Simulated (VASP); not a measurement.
VASP runs on MgS (rock salt) share one base input (PBE GGA, plane waves, VASP's PBE PAW potentials (set 64)) and change the settings named in each case.

**INCAR**
```
SYSTEM  =  MgS
PREC  =  Accurate; ENCUT  =  400; LREAL  =  .FALSE.
LASPH  =  .TRUE.
EDIFF  =  1E-6; NELM  =  100; ALGO  =  Normal
ISMEAR  =  0; SIGMA  =  0.05
GGA  =  PE
ISIF  =  2
LWAVE  =  .FALSE.; LCHARG  =  .FALSE.
```

POSCAR:
```
MgS
1
    0.0000000000     2.6000000000     2.6000000000
    2.6000000000     0.0000000000     2.6000000000
    2.6000000000     2.6000000000     0.0000000000
Mg S
1 1
Direct
  0.0000000000   0.0000000000   0.0000000000
  0.5000000000   0.5000000000   0.5000000000
```

**KPOINTS**
```
kpoints
0
gamma
 8 8 8
0 0 0
```

POTCAR, in this order: Mg S (PBE.64 set). Program: vasp_std.

```tsv
change	P (GPa)	electronic steps
base run	1.03	12
NBANDS = 5	1.04	12
NBANDS = 6	1.03	11
NBANDS = 12	1.03	12
NBANDS = 16	1.03	12
```

The compound is MgS in the rock salt structure. The cell was not relaxed at this level.
